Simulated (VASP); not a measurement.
These are PBEsol GGA, VASP's PBE PAW potentials (set 64) (plane waves; VASP 6.6.1) values and carry that method's errors.

VASP ran on this input.

KPOINTS:
```
kpoints
0
Gamma
 5 7 7
```

**INCAR**
```
ALGO  =  Normal
EDIFF  =  1E-6
EDIFFG  =  -0.01
ENCUT  =  620
GGA  =  PS
IBRION  =  2
ISIF  =  3
ISMEAR  =  0
LASPH  =  .TRUE.
LATTICE_CONSTRAINTS  =  .FALSE. .FALSE. .TRUE.
LCHARG  =  .FALSE.
LREAL  =  .FALSE.
LWAVE  =  .FALSE.
NELM  =  100
NSW  =  30
PREC  =  Accurate
SIGMA  =  0.05
SYSTEM  =  SiC
```

File POSCAR:
```
SiC
1
    4.2292000000     0.0000000000     0.0000000000
    0.0000000000     2.9904964200     0.0000000000
    0.0000000000     0.0000000000     3.1569776640
Si C
2 2
Direct
  0.0000000000   0.0000000000   0.0000000000
  0.5000000000   0.5000000000   0.5000000000
  0.2500000000   0.0000000000   0.5000000000
  0.7500000000   0.5000000000   0.0000000000
```

POTCAR, in this order: Si C (PBE.64 set). Program: vasp_std.

The resulting files:

### OSZICAR
```
       N       E                     dE             d eps       ncg     rms          rms(c)
DAV:   1     0.400358513091E+02    0.40036E+02   -0.81736E+03  1152   0.134E+03
DAV:   2    -0.321577448511E+02   -0.72194E+02   -0.65870E+02  1684   0.202E+02
DAV:   3    -0.354705657365E+02   -0.33128E+01   -0.32935E+01  1500   0.432E+01
DAV:   4    -0.355087788087E+02   -0.38213E-01   -0.38180E-01  1408   0.536E+00
DAV:   5    -0.355093969986E+02   -0.61819E-03   -0.61806E-03  1468   0.644E-01    0.129E+01
DAV:   6    -0.318457126945E+02    0.36637E+01   -0.10130E+01  1420   0.205E+01    0.596E+00
DAV:   7    -0.317002328215E+02    0.14548E+00   -0.10102E+00  1484   0.676E+00    0.248E+00
DAV:   8    -0.316719779940E+02    0.28255E-01   -0.60643E-02  1376   0.178E+00    0.522E-01
DAV:   9    -0.316696998073E+02    0.22782E-02   -0.72157E-03  1416   0.621E-01    0.131E-01
DAV:  10    -0.316697779673E+02   -0.78160E-04   -0.47072E-04  1428   0.173E-01    0.545E-02
DAV:  11    -0.316697800200E+02   -0.20527E-05   -0.30141E-05  1444   0.488E-02    0.170E-02
DAV:  12    -0.316697793414E+02    0.67864E-06   -0.35643E-06  1400   0.141E-02
   1 F= -.31669779E+02 E0= -.31669779E+02  d E =-.316698E+02
       N       E                     dE             d eps       ncg     rms          rms(c)
DAV:   1    -0.316945974906E+02   -0.24817E-01   -0.73801E+00  1320   0.240E+01    0.145E+00
DAV:   2    -0.316694862892E+02    0.25111E-01   -0.21491E-01  1416   0.399E+00    0.745E-01
DAV:   3    -0.316505620461E+02    0.18924E-01   -0.39696E-02  1412   0.179E+00    0.115E-01
DAV:   4    -0.316508997416E+02   -0.33770E-03   -0.60520E-03  1336   0.586E-01    0.924E-02
DAV:   5    -0.316508494980E+02    0.50244E-04   -0.98792E-05  1472   0.847E-02    0.439E-02
DAV:   6    -0.316508425719E+02    0.69261E-05   -0.19057E-05  1376   0.391E-02    0.114E-02
DAV:   7    -0.316508431960E+02   -0.62404E-06   -0.35324E-06  1272   0.144E-02
   2 F= -.31650843E+02 E0= -.31650843E+02  d E =0.189361E-01
       N       E                     dE             d eps       ncg     rms          rms(c)
DAV:   1    -0.317103890134E+02   -0.59546E-01   -0.22689E+00  1324   0.132E+01    0.773E-01
DAV:   2    -0.317028185900E+02    0.75704E-02   -0.64262E-02  1408   0.219E+00    0.431E-01
DAV:   3    -0.316968508971E+02    0.59677E-02   -0.13350E-02  1420   0.103E+00    0.649E-02
DAV:   4    -0.316969454728E+02   -0.94576E-04   -0.19012E-03  1344   0.334E-01    0.483E-02
DAV:   5    -0.316969263546E+02    0.19118E-04   -0.50906E-05  1464   0.549E-02    0.205E-02
DAV:   6    -0.316969223305E+02    0.40241E-05   -0.10957E-05  1324   0.306E-02    0.659E-03
DAV:   7    -0.316969220224E+02    0.30810E-06   -0.19782E-06  1152   0.105E-02
   3 F= -.31696922E+02 E0= -.31696922E+02  d E =-.271427E-01
       N       E                     dE             d eps       ncg     rms          rms(c)
DAV:   1    -0.316969186343E+02    0.36962E-05   -0.57406E-04  1316   0.211E-01    0.125E-02
DAV:   2    -0.316969167766E+02    0.18577E-05   -0.16372E-05  1424   0.351E-02    0.684E-03
DAV:   3    -0.316969153860E+02    0.13905E-05   -0.33665E-06  1348   0.164E-02    0.103E-03
DAV:   4    -0.316969154233E+02   -0.37277E-07   -0.45353E-07   608   0.533E-03
   4 F= -.31696915E+02 E0= -.31696915E+02  d E =-.271361E-01
       N       E                     dE             d eps       ncg     rms          rms(c)
DAV:   1    -0.316972754525E+02   -0.36007E-03   -0.17092E-02  1312   0.123E+00    0.710E-02
DAV:   2    -0.316971903103E+02    0.85142E-04   -0.20038E-04  1448   0.116E-01    0.380E-02
DAV:   3    -0.316971568819E+02    0.33428E-04   -0.74797E-05  1428   0.648E-02    0.668E-03
DAV:   4    -0.316971561858E+02    0.69603E-06   -0.65108E-06  1320   0.200E-02
   5 F= -.31697156E+02 E0= -.31697156E+02  d E =-.240763E-03
       N       E                     dE             d eps       ncg     rms          rms(c)
DAV:   1    -0.316971749422E+02   -0.18060E-04   -0.59781E-04  1300   0.229E-01    0.145E-02
DAV:   2    -0.316971716936E+02    0.32486E-05   -0.71754E-06  1456   0.221E-02    0.808E-03
DAV:   3    -0.316971702632E+02    0.14305E-05   -0.25987E-06  1144   0.124E-02    0.120E-03
DAV:   4    -0.316971702041E+02    0.59063E-07   -0.27170E-07   600   0.448E-03
   6 F= -.31697170E+02 E0= -.31697170E+02  d E =-.254781E-03
       N       E                     dE             d eps       ncg     rms          rms(c)
DAV:   1    -0.316971812803E+02   -0.11017E-04   -0.22304E-03  1316   0.415E-01    0.236E-02
DAV:   2    -0.316971741942E+02    0.70861E-05   -0.60458E-05  1416   0.674E-02    0.126E-02
DAV:   3    -0.316971685836E+02    0.56105E-05   -0.12038E-05  1416   0.311E-02    0.192E-03
DAV:   4    -0.316971686473E+02   -0.63637E-07   -0.17369E-06  1032   0.101E-02
   7 F= -.31697169E+02 E0= -.31697169E+02  d E =0.155680E-05
       N       E                     dE             d eps       ncg     rms          rms(c)
DAV:   1    -0.316971831700E+02   -0.14586E-04   -0.58343E-04  1304   0.212E-01    0.121E-02
DAV:   2    -0.316971813438E+02    0.18262E-05   -0.15903E-05  1412   0.347E-02    0.664E-03
DAV:   3    -0.316971799950E+02    0.13488E-05   -0.32569E-06  1348   0.162E-02    0.102E-03
DAV:   4    -0.316971800288E+02   -0.33843E-07   -0.44534E-07   592   0.529E-03
   8 F= -.31697180E+02 E0= -.31697180E+02  d E =-.982473E-05
```

**OUTCAR**
```
------------------------ aborting loop because EDIFF is reached ----------------------------------------
  FORCE on cell =-STRESS in cart. coord.  units (eV):
  Direction    XX          YY          ZZ          XY          YZ          ZX
  --------------------------------------------------------------------------------------
  Total        3.6881862      5.1793735      0.0012156      0.0000000      0.0000000      0.0000000
  in kB      149.9763669    210.6139921      0.0494311      0.0000000      0.0000000      0.0000000
  external PRESSURE =     120.2132634 kB  Pullay stress =       0.0000000 kB
  volume of cell :       39.40
      direct lattice vectors                 reciprocal lattice vectors
     4.229200000  0.000000000  0.000000000     0.236451338  0.000000000  0.000000000
     0.000000000  2.990496420  0.000000000     0.000000000  0.334392642  0.000000000
     0.000000000  0.000000000  3.115294312     0.000000000  0.000000000  0.320996959
  FREE ENERGIE OF THE ION-ELECTRON SYSTEM (eV)
  ---------------------------------------------------
  free  energy   TOTEN  =       -31.6971800288 eV

  energy  without entropy=      -31.6971800288  energy(sigma->0) =      -31.69718003

 reached required accuracy - stopping structural energy minimisation
```
(Selected blocks of OUTCAR.)

CONTCAR:
```
SiC
   1.00000000000000
     4.2291999999999996    0.0000000000000000    0.0000000000000000
     0.0000000000000000    2.9904964199999999    0.0000000000000000
     0.0000000000000000    0.0000000000000000    3.1152943120038468
  Si              C
     2     2
Direct
     0.0025832103489935    0.0000000000000000    0.0000000000000000
     0.5025832103489937    0.5000000000000000    0.5000000000000000
     0.2474167896510065    0.0000000000000000    0.5000000000000000
     0.7474167896510063    0.5000000000000000    0.0000000000000000
```

The compound is SiC in the zinc blende structure. This cell is a film held at an in-plane strain of -3 % and -3 %. Symmetry was kept, so distortions that lower it aren't found.
